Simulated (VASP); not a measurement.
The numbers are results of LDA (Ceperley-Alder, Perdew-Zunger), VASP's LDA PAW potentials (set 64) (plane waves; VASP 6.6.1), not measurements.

A VASP calculation is set up with these files.

File KPOINTS:
```
Automatic mesh
0
Gamma
1 1 1
0 0 0
```

File POSCAR:
```
Hg atom
1
   12.0000000000     0.0000000000     0.0000000000
    0.0000000000    12.5000000000     0.0000000000
    0.0000000000     0.0000000000    13.0000000000
Hg
1
Direct
  0.0000000000   0.0000000000   0.0000000000
```

### INCAR
```
# general
SYSTEM =Hg atom
PREC   =Normal
ENCUT  =520   # plane-wave cut-off (eV)
LREAL  =F   # projection in real space or not
LASPH  =T   # aspherical one-centre terms
ISYM   =0

# electronic loop
EDIFF  =1E-6   # SCF stop (eV)
NELM   =200   # most electronic steps
ALGO   =All   # all-band CG
LMAXMIX=6   # l cut-off of mixed one-centre charges

# smearing
ISMEAR =0   # Gaussian
SIGMA  =0.01   # width (eV)

# spin
ISPIN  =2   # spin-polarised
MAGMOM =0
NUPDOWN=0

# output
LWAVE  =F
LCHARG =F
LORBIT =10
```

POTCAR, in this order: Hg (LDA.64 set). Program: vasp_gam. Read from the step before: WAVECAR.

Output

OSZICAR:
```
       N       E                     dE             d eps       ncg     rms           ort
SDA:   1    -0.342179907238E-02   -0.34218E-02    0.00000E+00    10   0.428E-09   0.000E+00
SDA:   2    -0.342179915469E-02   -0.82309E-10   -0.15485E-09    10   0.386E-09  -0.245E-09
   1 F= -.34217992E-02 E0= -.34217992E-02  d E =-.553939E-23  mag=    -0.0000
```

OUTCAR:
```
------------------------ aborting loop because EDIFF is reached ----------------------------------------
  FORCE on cell =-STRESS in cart. coord.  units (eV):
  Direction    XX          YY          ZZ          XY          YZ          ZX
  --------------------------------------------------------------------------------------
  Total       -0.0155963     -0.0139264     -0.0165986      0.0000001     -0.0000002      0.0000004
  in kB       -0.0128144     -0.0114424     -0.0136379      0.0000001     -0.0000002      0.0000004
  external PRESSURE =      -0.0126315 kB  Pullay stress =       0.0000000 kB
  volume of cell :     1950.00
      direct lattice vectors                 reciprocal lattice vectors
    12.000000000  0.000000000  0.000000000     0.083333333  0.000000000  0.000000000
     0.000000000 12.500000000  0.000000000     0.000000000  0.080000000  0.000000000
     0.000000000  0.000000000 13.000000000     0.000000000  0.000000000  0.076923077
 POSITION                                       TOTAL-FORCE (eV/Angst)
 -----------------------------------------------------------------------------------
      0.00000      0.00000      0.00000         0.000002     -0.000000     -0.000001
 -----------------------------------------------------------------------------------
    total drift:                                0.000002     -0.000000     -0.000001
  FREE ENERGIE OF THE ION-ELECTRON SYSTEM (eV)
  ---------------------------------------------------
  free  energy   TOTEN  =        -0.0034217992 eV

  energy  without entropy=       -0.0034217992  energy(sigma->0) =       -0.00342180

 total charge

# of ion       s       p       d       tot
------------------------------------------
    1        1.066   0.000   9.370  10.436

 magnetization (x)

# of ion       s       p       d       tot
------------------------------------------
    1       -0.000   0.000  -0.000  -0.000
```
(Selected blocks of OUTCAR.)

OUTCAR:
```
 val. band max:       -7.0111534799   @ k =   0.0000   0.0000   0.0000

 cond. band min:      -1.1041435761   @ k =   0.0000   0.0000   0.0000


 Fermi energy:        -6.9416028668

 spin component 1

 k-point     1 :       0.0000    0.0000    0.0000
  band No.  band energies     occupation
      1     -10.0249      1.00000
      2     -10.0249      1.00000
      3     -10.0249      1.00000
      4     -10.0249      1.00000
      5     -10.0249      1.00000
      6      -7.0112      1.00000
      7      -1.1041      0.00000
      8      -1.1015      0.00000
      9      -1.0978      0.00000
     10      -0.0728      0.00000

 Fermi energy:        -6.9416028668

 spin component 2

 k-point     1 :       0.0000    0.0000    0.0000
  band No.  band energies     occupation
      1     -10.0249      1.00000
      2     -10.0249      1.00000
      3     -10.0249      1.00000
      4     -10.0249      1.00000
      5     -10.0249      1.00000
      6      -7.0112      1.00000
      7      -1.1041      0.00000
      8      -1.1015      0.00000
      9      -1.0978      0.00000
     10      -0.0728      0.00000
```

The atom is in its closed-shell ground configuration, with the 5d and 6s levels filled. Unless said otherwise, spin-orbit coupling is left out, though it shifts the bands of the heavy elements here.

The cell is a free atom in a box.
